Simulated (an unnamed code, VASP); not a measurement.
# GeCl2: VASP beside the unnamed code, part 2 of 2

Aim: how closely do two programs agree when they are given the same cell, functional and k mesh? The cell is generated by rule, not measured, and may not be a known phase. The cell is taken from a series of runs on this material, whose earlier steps may have relaxed, scaled, displaced or heated it; both programs get it as it stands.

VASP 6.6.1 and the unnamed code.

So far: The starting structure; VASP: zone-centre phonons, PBEsol.

The structure was built from a prototype and need not be the compound's stable phase.

## Step 3: unnamed code: zone-centre phonons, PBEsol

Level of this step: the unnamed code beside VASP: Kohn-Sham DFT, plane waves, PBEsol (unnamed code).

The unnamed code runs on its default PAW (the set named soft_2) files.

The same cell, functional and mesh now go to the unnamed code, which takes its cutoff from its data sets.

input.yaml reads:

```yaml
crystal:
  lattice:
    - [3.8520090793, 0.0, 0.0]
    - [-1.9260045396, 3.3359377183, 0.0]
    - [0.0, 0.0, 6.293730571]
  atoms:
    - { symbol: Ge, position: [0.0, 0.0, 0.0] }
    - { symbol: Cl, position: [0.3333333333, 0.6666666667, 0.2331499214] }
    - { symbol: Cl, position: [0.6666666667, 0.3333333333, 0.7668500786] }
kpoints:
  mp_grid: { grid: [9, 9, 4] }
hamiltonian:
  xc: pbesol
scf:
  occupations: { method: fixed }
output:
  eigenvalues: true
phonons:
  method: dfpt
  qmesh: [3, 3, 2]
  temperatures: { t_max: 1000, t_step: 50 }
  qpath:
    path:
      - [[0.0, 0.0, 0.0], [0.5, 0.0, 0.0], [0.33333333, 0.33333333, 0.0], [0.0, 0.0, 0.0], [0.0, 0.0, 0.5], [0.5, 0.0, 0.5], [0.33333333, 0.33333333, 0.5], [0.0, 0.0, 0.5]]
      - [[0.5, 0.0, 0.5], [0.5, 0.0, 0.0]]
      - [[0.33333333, 0.33333333, 0.5], [0.33333333, 0.33333333, 0.0]]
    npoints: 10
  non_analytic_term:
    high_frequency_dielectric_tensor: [[5.1691, 0.0, 0.0], [0.0, 5.1691, 0.0], [0.0, 0.0, 3.075]]
    born_effective_charges:
      - { species: Ge, tensor: [[4.2456, 0.0, 0.0], [0.0, 4.2456, 0.0], [0.0, 0.0, 1.345]] }
      - { species: Cl, tensor: [[-2.1228, 0.0, 0.0], [0.0, -2.1228, 0.0], [0.0, 0.0, -0.6725]] }
      - { species: Cl, tensor: [[-2.1228, 0.0, 0.0], [0.0, -2.1228, 0.0], [0.0, 0.0, -0.6725]] }
    source: "zone-centre run at this cell"
```

On the command line:

```
> dft run input.yaml --threads 4 --pin off --max-ram 7168MiB --backend cpu --events-out ev --progress --plain --runs-dir out
```

Numbers of over 12 decimals in the logs are rounded to 6 here.

The program printed:

```text
Warning: phonons: the dynamical matrix that this run interpolates holds no multipole term above the dipole-dipole one, and a site of this crystal is no centre of inversion, so its interpolated transverse optical and acoustic branches and sound speeds can stay off near Gamma, and the density of states and the thermodynamics with them. What a run solves at a wave vector of phonons.qpoints, Gamma apart, where the deck admits one, is free of this, and under fd what a larger phonons.supercell samples
Engine: dft, aarch64-unknown-linux-gnu
Pseudopotentials: kind: paw
Pseudopotential: Ge, paw, valence charge 14, recommended cutoff 420 eV (normal), Ge.paw
Pseudopotential: Cl, paw, valence charge 7, recommended cutoff 420 eV (normal), Cl.paw
Functional definition: PBEsol
  exchange = pbesol_x
  correlation = pbesol_c
Crystal: 3 atoms, lattice volume = 80.875 Å³
Basis set: ecut = 420 eV, 1581 PW (Γ), exchange–correlation on 54×54×90 points (8 copies of the dense FFT grid, shifted against one another)
Bands: 18, of which v1, the nominal top of the filled ones, is band 14 counted from 1 (13 counted from 0)
Symmetry: 12 space group operations
k-points: 43 of 324
Non-local potential: Ge, projectors of the file, l = 0: 2, l = 1: 2, l = 2: 3, l = 3: 1
Non-local potential: Cl, projectors of the file, l = 0: 2, l = 1: 2, l = 2: 2
PAW form: soft (Blöchl's): semilocal exchange-correlation on the pseudo side does not see the compensation charge
PAW frozen core: Ge, regenerated for the run's functional, and the local potential with it (the file was generated under x = pbe(κ = 0.804, μ = 0.219515), c = pbe(β = 0.066725))
PAW frozen core: Cl, regenerated for the run's functional, and the local potential with it (the file was generated under x = pbe(κ = 0.804, μ = 0.219515), c = pbe(β = 0.066725))
PAW one-centre angular grid: Ge, 590 points (default); XC on 64 Gauss nodes
PAW one-centre angular grid: Cl, 110 points (default); XC on 64 Gauss nodes
Initial density: superposition of atomic densities (neutral atoms: chi_scale 0, normalization atom), corrected by the library's trained network
Initial wavefunctions: pseudopotential atomic-orbital guess
Functional: x = pbesol(κ = 0.804, μ = 0.123457), c = pbesol(β = 0.046)
SCF iter   1: F=—  HF=-6377.374193 eV  |F-HF|=—  |Δ(HF+E_count)|=         —  Δρ=3.33e-3  dr2=1.50e-2  ethr=1.77e-3  ⟨swp⟩=4.4  Hψ=3277  notcnv=0  defer=45
preconditioner: auto → Resta (q_TF=auto, 2.286 Å⁻¹)  ε∞=3.8  [insulator: Δε(μ)=2.298 eV  Ē_g=10.533 eV  n_scr=22 (ndim 8)  ℏωp=17.5 eV  f_vac=0.151  ε∞_Penn≈3.8]
SCF iter   2: F=—  HF=-6377.369095 eV  |F-HF|=—  |Δ(HF+E_count)|=   5.10e-3  Δρ=1.20e-3  dr2=1.48e-3  ethr=5.36e-5  ⟨swp⟩=2.4  Hψ=1471  notcnv=0  defer=83
SCF iter   3: F=—  HF=-6377.369094 eV  |F-HF|=—  |Δ(HF+E_count)|=   1.78e-6  Δρ=3.79e-4  dr2=9.28e-5  ethr=5.28e-6  ⟨swp⟩=3.0  Hψ=1466  notcnv=0  defer=83
SCF iter   4: F=—  HF=-6377.369172 eV  |F-HF|=—  |Δ(HF+E_count)|=   7.86e-5  Δρ=1.53e-4  dr2=1.96e-5  ethr=3.32e-7  ⟨swp⟩=2.0  Hψ=1373  notcnv=0  defer=64
SCF iter   5: F=—  HF=-6377.369195 eV  |F-HF|=—  |Δ(HF+E_count)|=   2.31e-5  Δρ=4.32e-5  dr2=2.82e-6  ethr=6.98e-8  ⟨swp⟩=2.0  Hψ=1375  notcnv=0  defer=17
SCF iter   6: F=—  HF=-6377.369199 eV  |F-HF|=—  |Δ(HF+E_count)|=   3.89e-6  Δρ=2.01e-5  dr2=5.41e-7  ethr=1.01e-8  ⟨swp⟩=2.8  Hψ=1371  notcnv=0  defer=13
SCF iter   7: F=—  HF=-6377.369199 eV  |F-HF|=—  |Δ(HF+E_count)|=   1.04e-7  Δρ=4.55e-6  dr2=2.90e-8  ethr=1.93e-9  ⟨swp⟩=2.3  Hψ=1132  notcnv=0  defer=15
SCF iter   8: F=—  HF=-6377.369199 eV  |F-HF|=—  |Δ(HF+E_count)|=   6.31e-8  Δρ=1.40e-6  dr2=2.79e-9  ethr=1.04e-10  ⟨swp⟩=2.2  Hψ=1249  notcnv=0  defer=18
SCF iter   9: F=—  HF=-6377.369199 eV  |F-HF|=—  |Δ(HF+E_count)|=   4.83e-9  Δρ=2.72e-7  dr2=9.15e-11  ethr=9.96e-12  ⟨swp⟩=2.6  Hψ=1273  notcnv=0  defer=19
SCF iter  10: F=-6377.369199 eV  HF=-6377.369199 eV  |F-HF|=6.37e-12  |Δ(HF+E_count)|=  1.46e-10  Δρ=3.46e-8  dr2=1.20e-12  ethr=1.00e-12  ⟨swp⟩=9.2  Hψ=4581  notcnv=0
SCF 1 converged in 10 iterations: F = -6377.369199 eV  dr2 = 1.20e-12
  greatest PAW one-centre occupation: 0.999 electrons in one spin orbital (limit 2), on the Ge atom at site 0 (counted from 0), in its partial waves of l = 2
NSCF: frozen V_eff on 43 k-points
NSCF: frozen V_eff on 95 k-points
DFPT response loops at q = (0, 0, 0) (fractional): preconditioner auto → none (the input reference at scf.mixing.eps_inf says where Resta's filter doesn't serve); β = 0.50; Broyden in place of MSR1
NSCF: frozen V_eff on 190 k-points
DFPT response loops at q = (0, 0, -0.5) (fractional): mixed as the last ones told, above
NSCF: frozen V_eff on 360 k-points
DFPT response loops at q = (0, 0.333333, 0) (fractional): mixed as the last ones told, above
NSCF: frozen V_eff on 360 k-points
DFPT response loops at q = (0, 0.333333, -0.5) (fractional): mixed as the last ones told, above
NSCF: frozen V_eff on 342 k-points
DFPT response loops at q = (0.333333, 0.333333, 0) (fractional): mixed as the last ones told, above
NSCF: frozen V_eff on 342 k-points
DFPT response loops at q = (0.333333, 0.333333, -0.5) (fractional): mixed as the last ones told, above
WARN: phonons: 15 modes above zero would be rigid motions if what is in doubt were free, and are counted in the zero-point energy, free energy, entropy and heat capacity. With what each adds to F at 1000 K, by the weight of its row in the mesh: 3.02 cm⁻¹ (-0.000 eV; rigid weight 1.000, of which rotation 0.000), 3.02 cm⁻¹ (-0.000 eV; rigid weight 1.000, of which rotation 0.000), 5.60 cm⁻¹ (-0.000 eV; rigid weight 1.000, of which rotation 0.000), 5.66 cm⁻¹ (-0.000 eV; rigid weight 0.999, of which rotation 0.000), 5.66 cm⁻¹ (-0.000 eV; rigid weight 0.999, of which rotation 0.000), 7.64 cm⁻¹ (-0.000 eV; [rest of the remark cut]
SCF converged after 10 iterations
Free energy (F): -6377.369199 eV
Harris-Foulkes:  -6377.369199 eV  (|F-HF|=6.37e-12)
Internal energy: -6377.369199 eV  (E = F + TS)
E sigma→0 (E₀):  -6377.369199 eV
Fermi energy:    2.767100 eV
--- Per-component energies (eV) ---
  E_band       = -261.653391
  E_kinetic    = 428.578284
  E_local      = -3634.274923  (includes V_loc(G=0)·N_el)
  E_nonlocal   = 470.895194
  E_hartree    = 1535.241090
  E_xc         = -285.493777
  E_vxc        = -305.206602  (∫ρ·V_xc dr)
  E_paw        = -3254.090511  (= ΣΔE_a)
  E_vpaw       = -292.128041  (= ΣTr[D̂ρ^β])
  E_aug_tail   = 0.000513  (compensation charges beyond the density's cutoff)
  E_ewald      = -1639.299870
  E_core_change = 1.074800  (= ΣΔE_core)
  E_smearing   = -0.000000  (= −TS)
  E_closure    = -0.000000  (closes the sum)
  Σ components = -6377.369199   (vs F -6377.369199, Δ=0.00e0)
--- Band table (eV; the first three rows and the last of 43) ---
  k-point 0: bands = [... 10 lower, 0.7727, 0.7727, 1.1010, 1.7132, 5.2540, 6.7128, 6.7128, 10.2893]
  k-point 1: bands = [... 10 lower, 0.7036, 0.7992, 0.7992, 2.1187, 5.1882, 6.6791, 6.6791, 10.6028]
  k-point 2: bands = [... 10 lower, 0.6902, 0.8172, 0.8172, 2.3716, 5.1193, 6.6461, 6.6461, 11.1606]
  k-point 42: bands = [... 10 lower, -0.8340, 0.8658, 0.8658, 2.7671, 7.0480, 7.0480, 7.7252, 11.6616]
--- Phonons (Γ-DFPT): 4 representative perturbations + reference (Σ response iterations 14) ---
  ASR residual: 5.541e-5 → 0.000e0 eV/Å²; symmetrization residual: 4.152e-6 eV/Å²
  ASR residual per site (eV/Å²): 5.54e-5 4.04e-5 4.04e-5
  Γ frequencies (cm⁻¹): 0.00 0.00 0.00 51.58 51.58 159.07 159.07 197.11 238.61
--- Phonons (arbitrary-q DFPT): 6 irreducible q on the 3×3×2 mesh ---
  q = [0.0000, 0.0000, 0.0000] (star 1, of the zone-centre solve; hermiticity 1.11e-6, symmetrization 8.58e-11): -0.00 -0.00 -0.00 51.58 51.58 159.07 159.07 197.11 238.61
  q = [0.0000, 0.0000, -0.5000] (star 1, 4 solved perturbations in 276 linear systems a pass and spin channel, the states on 95 of 324 k-point pairs; hermiticity 9.69e-7, symmetrization 1.26e-9): 9.26 9.26 18.19 55.26 55.26 158.37 158.37 195.71 259.25
  q = [0.0000, 0.3333, 0.0000] (star 6, 6 solved perturbations on 180 of 324 k-point pairs; hermiticity 1.12e-6, symmetrization 1.01e-10): -37.64 15.09 62.18 75.99 98.59 150.55 182.22 192.74 234.91
  q = [0.0000, 0.3333, -0.5000] (star 6, 6 solved perturbations on 180 of 324 k-point pairs; hermiticity 1.42e-6, symmetrization 1.07e-10): -40.87 10.64 62.03 77.19 97.58 151.04 184.50 192.66 225.71
  q = [0.3333, 0.3333, 0.0000] (star 2, 4 solved perturbations in 476 linear systems a pass and spin channel, the states on 171 of 324 k-point pairs; hermiticity 2.32e-6, symmetrization 1.04e-6): -79.92 63.30 100.48 100.48 121.33 121.33 181.24 181.24 195.15
  q = [0.3333, 0.3333, -0.5000] (star 2, 4 solved perturbations in 476 linear systems a pass and spin channel, the states on 171 of 324 k-point pairs; hermiticity 1.44e-6, symmetrization 6.56e-7): -77.55 64.55 102.60 102.60 122.56 122.56 181.44 181.44 194.66
  sum rule: each row above includes the acoustic sum rule's correction from the zone centre's row sums; it moved no ω² by more than (0.56 cm⁻¹)²
  mesh force constants: q→R imaginary residual 0.00e0; ASR residual 5.541e-5 → 0.000e0 eV/Å²; symmetrization residual 3.109e-15 eV/Å²
  interpolated dispersion: 94 rows × 9 modes
  density of states and harmonic sums: on the 18×18×10 q-mesh, interpolated from the force constants of a 3×3×2 supercell (with the dipole–dipole term of supplied tensors)
  largest difference from the sums on the solved wave vectors: F 9.05e-3 eV, S 3.81e-5 and C_V 2.15e-5 eV/K
  zero-point energy: 0.064623 eV/cell   skipped modes (ω ≤ 0): 267, of them read as no rigid motion or as one in doubt: 264 (8.043e-1 modes/cell left out, lowest -88.88 cm⁻¹)   rigid motions above zero, counted: 15   left out of the sums: 8.95e-2 of the cell's modes: C_V's classical limit lies that fraction below 3 k_B per atom; for a crystal, a wire or a layer, F and S can be off by more, and a phonons.interpolated_qmesh denser along its periods is the remedy for the sampling
```

Run time: 2.3 min. Hardware: 4 threads of Arm Neoverse V1, shared host; peak memory 0.9 GiB.

The column dr2 measures how far the density is from self-consistency, as an energy; F and HF (Harris–Foulkes) agree once it is small.

## Step 4: Side by side

Known differences besides the potentials themselves: fixed occupations in the unnamed code, narrow Gaussian smearing in VASP; VASP's run holds the zone centre alone; the cutoff is 420 eV in the unnamed code and 500 eV in VASP; the unnamed code makes its cores anew for this functional, VASP keeps those of its PBE data sets. Total energies have different zeros and are not compared.

Both answers:

| quantity | unnamed code | VASP | difference |
| --- | --- | --- | --- |
| optical mode 1 to 2 (cm⁻¹) | 51.6 | 48.9 | +2.7 |
| optical mode 3 to 4 (cm⁻¹) | 159.1 | 158.6 | +0.32 % |
| optical mode 5 (cm⁻¹) | 197.1 | 197.4 | -0.16 % |
| optical mode 6 (cm⁻¹) | 238.6 | 239.8 | -0.50 % |

Modes are paired by rising frequency, not by their patterns, so a pair may set unlike modes beside each other; they are those without the splitting of longitudinal modes.

## Step 5: What came out

```
r.m.s. difference of the optical zone-centre modes, each program's sorted by frequency (zone-centre phonons, PBEsol) : 1.7 cm⁻¹
difference in optical mode 6 (zone-centre phonons, PBEsol)                                                           : -0.5 %
```

What this shows: The r.m.s. difference of the optical zone-centre modes, each program's sorted by frequency is 1.7 cm⁻¹ (zone-centre phonons, PBEsol). Among the rows given in per cent, the largest difference of the zone-centre phonons, PBEsol pair is in optical mode 6, -0.5 %. How closely two codes agree says nothing of how well the functional describes the real material.

[Lines on the potential files, build, host, timing and source positions are cut from VASP's logs without a mark.]

[Logs are printed without paths, hosts, clocks, repeated set-up lines and the standing remarks that a program may print on its own settings, such as how far it seeks lower states.]

[Hosts, paths, dates, database ids (printed as entryN), source tags and the programs' standing remarks are cut or masked in the printed files.]

[VASP runs that did not converge can be left out without a line of their own.]
